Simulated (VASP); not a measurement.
Input for VASP

**INCAR**
```
SYSTEM = YP
PREC = Accurate
ENCUT = 400
EDIFF = 1E-6
NELM = 40
ALGO = Normal
LREAL = .FALSE.
LASPH = .TRUE.
ISMEAR = 0
SIGMA = 0.05
GGA = PE
LMAXMIX = 4
LWAVE = .FALSE.
LCHARG = .FALSE.
ISIF = 2
```

File POSCAR:
```
YP
1
    4.3470840000     0.0000000000     0.0000000000
   -2.1735420000     3.7646850000     0.0000000000
    0.0000000000     0.0000000000     7.1195200000
Y P
2 3
Direct
  0.6666670000   0.3333330000   0.0000000000
  0.3333330000   0.6666670000   0.5000000000
  0.6666670000   0.3333330000   0.6252000000
  0.3333330000   0.6666670000   0.1252000000
  0.3833330000   0.7166670000   0.1752000000
```

KPOINTS:
```
Automatic mesh
0
Gamma
5 5 3
0 0 0
```

POTCAR, in this order: Y_sv P (PBE.64 set). Program: vasp_std.

Question: Does this input run properly? What does VASP do?

Answer: There is a fault: one atom is typed twice, on or next to the same site. The run ends without an error.

File standard output:
```
 POSCAR found type information on POSCAR Y P
 POSCAR found :  2 types and       5 ions
 Reading from existing POTCAR
 Reading from existing POTCAR
 LDA part: xc-table for (Slater+PW92), standard interpolation

 -----------------------------------------------------------------------------
|                                                                             |
|           W    W    AA    RRRRR   N    N  II  N    N   GGGG   !!!           |
|           W    W   A  A   R    R  NN   N  II  NN   N  G    G  !!!           |
|           W    W  A    A  R    R  N N  N  II  N N  N  G       !!!           |
|           W WW W  AAAAAA  RRRRR   N  N N  II  N  N N  G  GGG   !            |
|           WW  WW  A    A  R   R   N   NN  II  N   NN  G    G                |
|           W    W  A    A  R    R  N    N  II  N    N   GGGG   !!!           |
|                                                                             |
|     The distance between some ions is very small. Please check the          |
|     nearest-neighbor list in the OUTCAR file.                               |
|     I HOPE YOU KNOW WHAT YOU ARE DOING!                                     |
|                                                                             |
 -----------------------------------------------------------------------------

 POSCAR, INCAR and KPOINTS ok, starting setup
 WAVECAR not read
 entering main loop
       N       E                     dE             d eps       ncg     rms          rms(c)
DAV:   1     0.752524644898E+03    0.75252E+03   -0.15732E+04  1680   0.127E+03
DAV:   2     0.511103133162E+03   -0.24142E+03   -0.23735E+03  2344   0.316E+02
DAV:   3     0.471900662317E+03   -0.39202E+02   -0.38467E+02  2768   0.887E+01
DAV:   4     0.469776825495E+03   -0.21238E+01   -0.21157E+01  2388   0.233E+01
DAV:   5     0.469698996338E+03   -0.77829E-01   -0.77795E-01  2664   0.435E+00    0.119E+03
DAV:   6     0.468633953922E+03   -0.10650E+01   -0.98309E+02  2524   0.848E+01    0.114E+02
DAV:   7     0.496670129551E+03    0.28036E+02   -0.41785E+02  2300   0.618E+01    0.231E+02
DAV:   8     0.498994674692E+03    0.23245E+01   -0.12077E+02  2196   0.385E+01    0.111E+02
DAV:   9     0.499262942223E+03    0.26827E+00   -0.13187E+01  2208   0.148E+01    0.839E+01
DAV:  10     0.499452597717E+03    0.18966E+00   -0.16269E+00  2050   0.649E+00    0.433E+01
DAV:  11     0.499790823705E+03    0.33823E+00   -0.25981E+00  1954   0.711E+00    0.309E+01
DAV:  12     0.499856126139E+03    0.65302E-01   -0.65236E-01  2198   0.443E+00    0.990E+00
DAV:  13     0.499857099370E+03    0.97323E-03   -0.44757E-02  2448   0.122E+00    0.982E+00
DAV:  14     0.499870109675E+03    0.13010E-01   -0.30614E-02  2326   0.778E-01    0.574E+00
DAV:  15     0.499875697095E+03    0.55874E-02   -0.29921E-02  2328   0.870E-01    0.257E+00
DAV:  16     0.499876232036E+03    0.53494E-03   -0.39141E-03  2304   0.306E-01    0.947E-01
DAV:  17     0.499876245716E+03    0.13680E-04   -0.12094E-04  2480   0.672E-02    0.759E-01
DAV:  18     0.499876479676E+03    0.23396E-03   -0.79610E-04  2432   0.191E-01    0.873E-01
DAV:  19     0.499876503151E+03    0.23475E-04   -0.28739E-04  2488   0.840E-02    0.255E-01
DAV:  20     0.499876503690E+03    0.53947E-06   -0.18957E-05  2338   0.231E-02    0.153E-01
DAV:  21     0.499876504369E+03    0.67940E-06   -0.62345E-06  2152   0.121E-02
   1 F= 0.49987650E+03 E0= 0.49988017E+03  d E =-.733835E-02
```

**OUTCAR**
```
------------------------ aborting loop because EDIFF is reached ----------------------------------------
  FORCE on cell =-STRESS in cart. coord.  units (eV):
  Direction    XX          YY          ZZ          XY          YZ          ZX
  --------------------------------------------------------------------------------------
  Total       55.5300565    167.7297375    609.9782576     98.4988728    318.5791611    184.7179748
  in kB      763.5918903   2306.4458320   8387.7899693   1354.4546003   4380.7710495   2540.0504972
  external PRESSURE =    3819.2758972 kB  Pullay stress =       0.0000000 kB
  volume of cell :      116.51
      direct lattice vectors                 reciprocal lattice vectors
     4.347084000  0.000000000  0.000000000     0.230039263  0.132813237  0.000000000
    -2.173542000  3.764685000  0.000000000     0.000000000  0.265626473  0.000000000
     0.000000000  0.000000000  7.119520000     0.000000000  0.000000000  0.140458907
 POSITION                                       TOTAL-FORCE (eV/Angst)
 -----------------------------------------------------------------------------------
      2.17354      1.25489      0.00000        -0.242869      0.172129      1.473490
     -0.00000      2.50979      3.55976        -0.522811     -0.875810      3.165675
      2.17354      1.25489      4.45112         0.035848      0.045108      0.233217
     -0.00000      2.50979      0.89136      -519.593562   -898.696793  -1696.918491
      0.10867      2.69803      1.24734       520.323393    899.355367   1692.046110
 -----------------------------------------------------------------------------------
    total drift:                                0.000356      0.000713      0.000824
  FREE ENERGIE OF THE ION-ELECTRON SYSTEM (eV)
  ---------------------------------------------------
  free  energy   TOTEN  =       499.8765043694 eV

  energy  without entropy=      499.8838427214  energy(sigma->0) =      499.88017355
```
(Selected blocks of OUTCAR.)

To mend it, correct POSCAR. The cell is a hypothetical wurtzite form of YP, which crystallises in the rock-salt structure.
**POSCAR**
```
YP
1
    4.3470840000     0.0000000000     0.0000000000
   -2.1735420000     3.7646850000     0.0000000000
    0.0000000000     0.0000000000     7.1195200000
Y P
2 2
Direct
  0.6666670000   0.3333330000   0.0000000000
  0.3333330000   0.6666670000   0.5000000000
  0.6666670000   0.3333330000   0.6252000000
  0.3333330000   0.6666670000   0.1252000000
```
The mended run (PBE GGA, plane waves, VASP's PBE PAW potentials (set 64)) converges, and its OSZICAR ends with
```
   1 F= -.28176177E+02 E0= -.28176177E+02  d E =-.324991E-13
```

With the extra P atom, the faulty cell has an odd electron count (37), which forces a metal in a run without spin polarisation. The mended cell has 32 electrons and a gap.
